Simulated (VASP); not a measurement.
**How PAW data sets and k-mesh change a VASP run on Beryllium**

How sensitive are energy, pressure and forces of Beryllium to the PAW data sets and k-mesh? The series runs use PBEsol. The PAW data sets tried: minimal 64: Be; recommended 54: Be; materialsproject 64: Be_sv; gw 64: Be_sv_GW. The k-mesh tried: 3 3 2; 4 4 3; 6 6 3; 8 8 4; 10 10 6; 13 13 8; 16 16 9; 20 20 11. The atoms of the start are displaced at random from the sites of a P6_3/mmc cell.

Program: VASP 6.6.1. Level of theory: PBEsol; plane waves and PAW (Be), in the first sound run; inputs show where later runs differ. Results are calculated unless marked as measured.

### Step 1. Set-up

It takes space group P-1 (No. 2, triclinic). Conventional cell: a = 2.285 Å, b = 2.285 Å, c = 3.584 Å, α = 90.00°, β = 90.00°, γ = 120.00°. Nearest to Be lie 12 Be at 2.18 to 2.29 Å.

Structure file:

```cif
data_structure
_symmetry_space_group_name_H-M 'P 1'
_symmetry_Int_Tables_number 1
_cell_length_a 2.2853
_cell_length_b 2.2853
_cell_length_c 3.5842
_cell_angle_alpha 90.000
_cell_angle_beta 90.000
_cell_angle_gamma 120.000
_cell_volume 16.21
loop_
_atom_site_label
_atom_site_type_symbol
_atom_site_fract_x
_atom_site_fract_y
_atom_site_fract_z
_atom_site_occupancy
Be1 Be 0.35490 0.67178 0.25018 1
Be2 Be 0.65073 0.32342 0.75854 1
```

### Step 2. PAW data sets: minimal 64: Be

Data sets differ in which electrons are valence and how hard the partial waves are. PBEsol restores the gradient expansion of exchange and is tuned for the cells of solids.

Contents of INCAR:

```
SYSTEM = Be
PREC = Accurate
ENCUT = 400
EDIFF = 1E-06
NELM = 100
ISMEAR = -1
SIGMA = 0.05
LREAL = .FALSE.
ALGO = Normal
GGA = PS
NBANDS = 8
LORBIT = 11
LWAVE = .FALSE.
LCHARG = .FALSE.
KPAR = 2
ISIF = 2
```

Contents of POSCAR:

```
Be
1.0
    2.2853000000      0.0000000000      0.0000000000
   -1.1426500000      1.9791278553      0.0000000000
    0.0000000000      0.0000000000      3.5842000000
Be
2
Direct
    0.3549040000      0.6717780000      0.2501790000
    0.6507270000      0.3234230000      0.7585440000
```

Contents of KPOINTS:

```
Automatic mesh
0
Gamma
11 11 6
0 0 0
```

Potentials, in the order of the species: Be (PBE family, release 64).

Run with:

```console
$ mpirun -np 2 vasp_std
```

The program printed:

```text
[banner, memory and clock lines left out]
running    2 mpi-ranks, on    1 nodes
 distrk:  each k-point on    1 cores,    2 groups
 distr:  one band on    1 cores,    1 groups

 POSCAR found type information on POSCAR Be
 POSCAR found :  1 types and       2 ions
|                                                                             |
|               ----> ADVICE to this user running VASP <----                  |
|                                                                             |
|     You enforced a specific xc type in the INCAR file but a different       |
|     [... a line on the potential file left out ...]
|     I HOPE YOU KNOW WHAT YOU ARE DOING!                                     |
|                                                                             |

 LDA part: xc-table for (Slater+PW92), standard interpolation
 POSCAR, INCAR and KPOINTS ok, starting setup
 FFT: planning ... GRIDC
 FFT: planning ... GRID_SOFT
 FFT: planning ... GRID
 WAVECAR not read
 entering main loop
       N       E                     dE             d eps       ncg     rms          rms(c)
DAV:   1    -0.539445825166E+01   -0.53945E+01   -0.15083E+03  6064   0.328E+02
DAV:   2    -0.798548451518E+01   -0.25910E+01   -0.25510E+01  9488   0.377E+01
DAV:   3    -0.799383022060E+01   -0.83457E-02   -0.83210E-02  6128   0.187E+00
DAV:   4    -0.799383556122E+01   -0.53406E-05   -0.53407E-05  8584   0.485E-02
DAV:   5    -0.799383556179E+01   -0.56990E-09   -0.39716E-09  6232   0.253E-04    0.123E+00
DAV:   6    -0.796988638143E+01    0.23949E-01   -0.72689E-03  6696   0.552E-01    0.741E-01
DAV:   7    -0.796033300808E+01    0.95534E-02   -0.62075E-03  7624   0.519E-01    0.834E-02
DAV:   8    -0.796022073629E+01    0.11227E-03   -0.41355E-04  6152   0.981E-02    0.643E-03
DAV:   9    -0.796022128752E+01   -0.55124E-06   -0.55466E-06  6992   0.159E-02
   1 F= -.79602213E+01 E0= -.79588192E+01  d E =-.280411E-02
```

Elapsed: 5.6 s, on 2 MPI ranks of Intel Xeon Platinum 8488C (Sapphire Rapids), shared host; peak memory 0.24 GiB; 9.9 s of CPU time.

Lines that name or quote the potential files are left out of all logs, and their timing lines are given in words.

Parts of OUTCAR (step 2):

```text
ion  position               nearest neighbor table
   1  0.355  0.672  0.250-   2 2.18   2 2.18   2 2.22   2 2.23   2 2.25   2 2.29
   2  0.651  0.323  0.759-   1 2.18   1 2.18   1 2.22   1 2.23   1 2.25   1 2.29

  LATTYP: Found a hexagonal cell.
 ALAT       =     2.2853000000
 C/A-ratio  =     1.5683717674

 Subroutine GETGRP returns: Found  2 space group operations
 (whereof  1 operations were pure point group operations)

The static configuration has the point symmetry C_1 .
 The point group associated with its full space group is S_2 .

 Found    364 irreducible k-points:

   k-points           NKPTS =    364   k-points in BZ     NKDIM =    364   number of bands    NBANDS=      8

   dimension x,y,z NGX =    16 NGY =   16 NGZ =   24
   dimension x,y,z NGXF=    32 NGYF=   32 NGZF=   48

   ENCUT  =  400.0 eV  29.40 Ry    5.42 a.u.   3.73  3.73  5.84*2*pi/ulx,y,z

   NELECT =       4.0000    total number of electrons

 k-points in reciprocal lattice and weights: Automatic mesh
   0.00000000  0.00000000  0.00000000       0.001
   0.09090909  0.00000000  0.00000000       0.003
   0.00000000  0.09090909  0.00000000       0.003
  -0.09090909  0.09090909  0.00000000       0.003
   0.18181818  0.00000000  0.00000000       0.003
   0.00000000  0.18181818  0.00000000       0.003
  -0.18181818  0.18181818  0.00000000       0.003
   0.27272727  0.00000000  0.00000000       0.003
   0.00000000  0.27272727  0.00000000       0.003
[...]
-0.27272727 -0.36363636  0.50000000       0.003
   0.36363636  0.36363636  0.50000000       0.003

 average (electrostatic) potential at core
       1 -33.0359       2 -33.0359

 E-fermi :   7.1115

 k-point     1 :       0.0000    0.0000    0.0000
  band No.  band energies     occupation
      1      -4.3940      2.00000
      2       2.4832      2.00000
      3       7.9182      0.00000
      4      22.1867      0.00000
      5      22.6833      0.00000
      6      24.8480      0.00000
      7      25.6200      0.00000
    ...

 k-point     2 :       0.0909    0.0000    0.0000
  band No.  band energies     occupation
      1      -4.1596      2.00000
      2       2.7871      2.00000
      3       7.9939      0.00000
      4      20.7021      0.00000
      5      21.0861      0.00000
      6      25.0519      0.00000
      7      25.9859      0.00000
    ...

 k-point     3 :       0.0000    0.0909    0.0000
  band No.  band energies     occupation
      1      -4.1599      2.00000
      2       2.7887      2.00000
      3       7.9856      0.00000
      4      20.5956      0.00000
      5      21.2991      0.00000
      6      25.0369      0.00000
      7      25.9145      0.00000
    ...

  Total       -0.4986407     -0.3279521     -0.2271197     -0.1931106     -0.0109444     -0.0272613
  in kB      -49.2820750    -32.4124355    -22.4468816    -19.0856688     -1.0816631     -2.6943142
  external PRESSURE =     -34.7137974 kB  Pullay stress =       0.0000000 kB

  energy-cutoff  :      400.00
  volume of cell :       16.21
      direct lattice vectors                 reciprocal lattice vectors
     2.285300000  0.000000000  0.000000000     0.437579311  0.252636533  0.000000000
    -1.142650000  1.979127855  0.000000000     0.000000000  0.505273066  0.000000000
     0.000000000  0.000000000  3.584200000     0.000000000  0.000000000  0.279002288

 POSITION                                       TOTAL-FORCE (eV/Angst)
 -----------------------------------------------------------------------------------
      0.04345      1.32953      0.89669        -0.221871     -0.088707      0.233981
      1.11755      0.64010      2.71877         0.221871      0.088707     -0.233981
 -----------------------------------------------------------------------------------
    total drift:                                0.000000     -0.000000      0.000000

  FREE ENERGIE OF THE ION-ELECTRON SYSTEM (eV)
  ---------------------------------------------------
  free  energy   TOTEN  =        -7.9602212875 eV

  energy  without entropy=       -7.9574171734  energy(sigma->0) =       -7.95881923

 total charge
# of ion       s       p       d       tot
------------------------------------------
    1        0.398   0.755   0.000   1.153
    2        0.398   0.755   0.000   1.153
--------------------------------------------------
tot          0.796   1.510   0.000   2.306

[... 3 further parts left out ...]
```

The k-mesh is coarse for a metal. The PAW data sets were made with PBE, which is usual practice but a small mismatch for other functionals.

This step gave:

- SCF cycles: 9
- electrons: 4
- bands: 8
- irreducible k-points: 364
- symmetry operations: 2
- free energy (TOTEN): -7.960 eV
- energy at zero smearing: -7.959 eV
- Fermi energy: 7.112 eV
- pressure: -3.471 GPa
- metallic: yes

The series starts at -3.9794 eV an atom and -3.47 GPa, after 9 cycles in 5.6 s.

### Step 3. PAW data sets: recommended 54: Be

INCAR is that of step 2.

POSCAR is that of step 2.

KPOINTS is that of step 2.

The projector-augmented-wave data sets are Be (PBE family, release 54).

Run with:

```console
$ mpirun -np 2 vasp_std
```

The program printed:

```text
[banner, memory and clock lines left out]
running    2 mpi-ranks, on    1 nodes
[...]
[... a notice as in an earlier step ...]

 LDA part: xc-table for (Slater+PW92), standard interpolation
 POSCAR, INCAR and KPOINTS ok, starting setup
[...]
entering main loop
       N       E                     dE             d eps       ncg     rms          rms(c)
[... 9 cycles as in an earlier step ...]
   1 F= -.79602213E+01 E0= -.79588192E+01  d E =-.280411E-02
```

Elapsed: 5.6 s, on 2 MPI ranks; peak memory 0.25 GiB.

Parts of OUTCAR (step 3):

```text
[... 6 parts as in an earlier step ...]

[... 1 further part left out ...]
[key lines of the parts left out:]
E-fermi :   7.1115
```

With 4 valence electrons the pressure is -3.47 GPa, +0.00 GPa from the first of the series, after 9 cycles in 5.6 s.

### Step 4. PAW data sets: materialsproject 64: Be sv

This step: PBEsol; plane waves and PAW (Be_sv) (VASP 6.6.1).

INCAR: that of step 3 with these lines changed.

```diff
@@ -2,3 +2,3 @@
 PREC = Accurate
-ENCUT = 400
+ENCUT = 410
 EDIFF = 1E-06
@@ -10,3 +10,3 @@
 GGA = PS
-NBANDS = 8
+NBANDS = 10
 LORBIT = 11
```

POSCAR is that of step 3.

KPOINTS is that of step 3.

The projector-augmented-wave data sets are Be_sv (PBE family, release 64).

Run with:

```console
$ mpirun -np 2 vasp_std
```

The program printed:

```text
[... set-up lines as in an earlier step ...]
 entering main loop
       N       E                     dE             d eps       ncg     rms          rms(c)
DAV:   1     0.333574613430E+02    0.33357E+02   -0.59587E+03  7870   0.190E+03
DAV:   2    -0.618311746951E+01   -0.39541E+02   -0.38889E+02  7730   0.260E+02
DAV:   3    -0.784556759495E+01   -0.16625E+01   -0.16579E+01  9622   0.413E+01
DAV:   4    -0.791058463826E+01   -0.65017E-01   -0.65014E-01  8502   0.717E+00
[...]
DAV:   8    -0.796151832912E+01   -0.14071E-03   -0.70006E-04  7452   0.198E-01    0.196E-02
DAV:   9    -0.796151537006E+01    0.29591E-05   -0.13137E-05  8128   0.476E-02    0.490E-03
DAV:  10    -0.796151576676E+01   -0.39670E-06   -0.56138E-07  4876   0.952E-03
   1 F= -.79615158E+01 E0= -.79601117E+01  d E =-.280816E-02
```

Run time: 6.8 s. Hardware: 2 MPI ranks; peak memory 0.26 GiB; 12 s of CPU time.

OUTCAR, selected parts (step 4):

```text
  Total       -0.4926952     -0.3190557     -0.2263696     -0.1918733     -0.0110316     -0.0270448
  in kB      -48.6944661    -31.5331790    -22.3727462    -18.9633792     -1.0902823     -2.6729118
  external PRESSURE =     -34.2001304 kB  Pullay stress =       0.0000000 kB

 POSITION                                       TOTAL-FORCE (eV/Angst)
 -----------------------------------------------------------------------------------
      0.04345      1.32953      0.89669        -0.222816     -0.089759      0.234294
      1.11755      0.64010      2.71877         0.222816      0.089759     -0.234294
 -----------------------------------------------------------------------------------
    total drift:                                0.000137     -0.000556      0.000476

  FREE ENERGIE OF THE ION-ELECTRON SYSTEM (eV)
  ---------------------------------------------------
  free  energy   TOTEN  =        -7.9615157668 eV

  energy  without entropy=       -7.9587076092  energy(sigma->0) =       -7.96011169

[... 3 further parts left out ...]
[key lines of the parts left out:]
E-fermi :   5.2261
```

With 8 valence electrons the pressure is -3.42 GPa, +0.05 GPa from the first of the series, after 10 cycles in 6.8 s.

### Step 5. PAW data sets: GW 64: Be sv GW

This step: PBEsol; plane waves and PAW (Be_sv_GW) (VASP 6.6.1).

INCAR: that of step 4 with these lines changed.

```diff
@@ -2,3 +2,3 @@
 PREC = Accurate
-ENCUT = 410
+ENCUT = 700
 EDIFF = 1E-06
```

POSCAR is that of step 4.

KPOINTS is that of step 4.

The projector-augmented-wave data sets are Be_sv_GW (PBE family, release 64).

Run with:

```console
$ mpirun -np 2 vasp_std
```

The program printed:

```text
[... set-up lines as in an earlier step ...]
 entering main loop
       N       E                     dE             d eps       ncg     rms          rms(c)
DAV:   1     0.156776917206E+02    0.15678E+02   -0.77476E+03  8538   0.232E+03
DAV:   2    -0.211499340572E+02   -0.36828E+02   -0.36245E+02  9712   0.300E+02
DAV:   3    -0.222389558589E+02   -0.10890E+01   -0.10861E+01  9584   0.394E+01
DAV:   4    -0.222563567070E+02   -0.17401E-01   -0.17399E-01  8710   0.455E+00
[...]
DAV:   8    -0.222846522486E+02    0.29838E-03   -0.11987E-03  8498   0.263E-01    0.278E-01
DAV:   9    -0.222846548949E+02   -0.26464E-05   -0.29148E-05  9362   0.526E-02    0.985E-03
DAV:  10    -0.222846552026E+02   -0.30765E-06   -0.90448E-07  6472   0.146E-02
   1 F= -.22284655E+02 E0= -.22283247E+02  d E =-.281645E-02
```

Elapsed: 22 s, on 2 MPI ranks; peak memory 0.38 GiB.

Parts of OUTCAR (step 5):

```text
  Total       -0.6244547     -0.4559512     -0.3628712     -0.1906567     -0.0110893     -0.0275988
  in kB      -61.7166330    -45.0629489    -35.8635956    -18.8431463     -1.0959840     -2.7276661
  external PRESSURE =     -47.5477258 kB  Pullay stress =       0.0000000 kB

 POSITION                                       TOTAL-FORCE (eV/Angst)
 -----------------------------------------------------------------------------------
      0.04345      1.32953      0.89669        -0.221231     -0.087732      0.230199
      1.11755      0.64010      2.71877         0.221231      0.087732     -0.230199
 -----------------------------------------------------------------------------------
    total drift:                                0.000144     -0.000074     -0.000003

  FREE ENERGIE OF THE ION-ELECTRON SYSTEM (eV)
  ---------------------------------------------------
  free  energy   TOTEN  =       -22.2846552026 eV

  energy  without entropy=      -22.2818387556  energy(sigma->0) =      -22.28324698

[... 1 part as in an earlier step ...]

[... 2 further parts left out ...]
[key lines of the parts left out:]
E-fermi :   6.4995
```

With 8 valence electrons the pressure is -4.75 GPa, -1.28 GPa from the first of the series, after 10 cycles in 22 s.

### Step 6. The PAW data sets series as a table

This step: convergence of PBEsol results with the datasets; plane waves and PAW (VASP 6.6.1).

This step runs nothing: it gathers the runs above.

Differences are taken from the run with minimal 64: Be. Results of the series, by row:

```tsv
setting	status	pressure (GPa)	largest force difference (meV/Å)	SCF cycles	wall time (s)
minimal 64: Be, 400 eV	converged	-3.471	0	9	5.6
recommended 54: Be, 400 eV	converged	-3.471	0	9	5.6
materialsproject 64: Be_sv, 410 eV	converged	-3.42	1.052	10	6.8
gw 64: Be_sv_GW, 700 eV	converged	-4.755	3.782	10	22
```

### Step 7. K-mesh: 3 3 2

This step: PBEsol; plane waves and PAW (Be) (VASP 6.6.1).

The sum over the zone converges with the mesh, fast for insulators and slowly for metals.

INCAR: that of step 5 with these lines changed.

```diff
@@ -2,3 +2,3 @@
 PREC = Accurate
-ENCUT = 700
+ENCUT = 400
 EDIFF = 1E-06
@@ -10,3 +10,3 @@
 GGA = PS
-NBANDS = 10
+NBANDS = 8
 LORBIT = 11
```

POSCAR is that of step 5.

Contents of KPOINTS:

```
Automatic mesh
0
Gamma
3 3 2
0 0 0
```

Potentials, in the order of the species: Be (PBE family, release 64).

Run with:

```console
$ mpirun -np 2 vasp_std
```

The program printed:

```text
[... set-up lines as in an earlier step ...]
 entering main loop
       N       E                     dE             d eps       ncg     rms          rms(c)
DAV:   1    -0.469903488596E+01   -0.46990E+01   -0.13974E+03   160   0.334E+02
DAV:   2    -0.674158990316E+01   -0.20426E+01   -0.19288E+01   256   0.323E+01
DAV:   3    -0.675118868219E+01   -0.95988E-02   -0.95216E-02   160   0.200E+00
DAV:   4    -0.675119571701E+01   -0.70348E-05   -0.70342E-05   248   0.558E-02
DAV:   5    -0.675119571631E+01    0.69731E-09   -0.21204E-09   176   0.260E-04    0.151E+00
DAV:   6    -0.671400462705E+01    0.37191E-01   -0.88701E-03   216   0.604E-01    0.918E-01
DAV:   7    -0.669736628096E+01    0.16638E-01   -0.10693E-02   224   0.635E-01    0.518E-02
DAV:   8    -0.669727366064E+01    0.92620E-04   -0.55337E-04   160   0.102E-01    0.616E-03
DAV:   9    -0.669727376653E+01   -0.10589E-06   -0.55275E-06   192   0.167E-02
   1 F= -.66972738E+01 E0= -.66869419E+01  d E =-.206638E-01
```

Wall time 1.2 s (2 MPI ranks); peak memory 0.2 GiB.

From OUTCAR (step 7):

```text
   k-points           NKPTS =     10   k-points in BZ     NKDIM =     10   number of bands    NBANDS=      8

   NELECT =       4.0000    total number of electrons

 E-fermi :   6.6200

 k-point     1 :       0.0000    0.0000    0.0000
  band No.  band energies     occupation
      1      -4.3849      2.00000
      2       2.5303      2.00000
      3       7.8950      0.00000
      4      22.2135      0.00000
      5      22.6998      0.00000
      6      24.8472      0.00000
      7      25.6213      0.00000
    ...

  Total        1.3257979      1.2969827     -0.8611297      0.0368292     -0.0125671     -0.0321213
  in kB      131.0323767    128.1844873    -85.1078911      3.6399305     -1.2420453     -3.1746383
  external PRESSURE =      58.0363243 kB  Pullay stress =       0.0000000 kB

 POSITION                                       TOTAL-FORCE (eV/Angst)
 -----------------------------------------------------------------------------------
      0.04345      1.32953      0.89669        -0.138283     -0.052148      0.281623
      1.11755      0.64010      2.71877         0.138283      0.052148     -0.281623
 -----------------------------------------------------------------------------------
    total drift:                                0.000000     -0.000000      0.000000

  FREE ENERGIE OF THE ION-ELECTRON SYSTEM (eV)
  ---------------------------------------------------
  free  energy   TOTEN  =        -6.6972737665 eV

  energy  without entropy=       -6.6766099737  energy(sigma->0) =       -6.68694187

[... 7 parts as in an earlier step ...]

[... 9 further parts left out ...]
```

This step gave:

| Quantity | Value |
| --- | --- |
| SCF cycles | 9 |
| electrons | 4 |
| bands | 8 |
| irreducible k-points | 10 |
| free energy (TOTEN) | -6.697 eV |
| energy at zero smearing | -6.687 eV |
| Fermi energy | 6.62 eV |
| pressure | 5.804 GPa |

The series starts at -3.3435 eV an atom and 5.80 GPa, after 9 cycles in 1.2 s.

[end of part 1 of 2]

[Lines on the potential files, build, host, timing and source positions are cut from VASP's logs without a mark.]

[Logs are printed without paths, hosts, clocks, repeated set-up lines and the standing remarks that a program may print on its own settings, such as how far it seeks lower states.]

[Hosts, paths, dates, database ids (printed as entryN), source tags and the programs' standing remarks are cut or masked in the printed files.]

[A measured line is paired with the nearest computed mode of its activity, which favours agreement.]

[In band tables of VASP the shares of atoms and orbitals are scaled to a sum of 1 inside the atoms' spheres.]
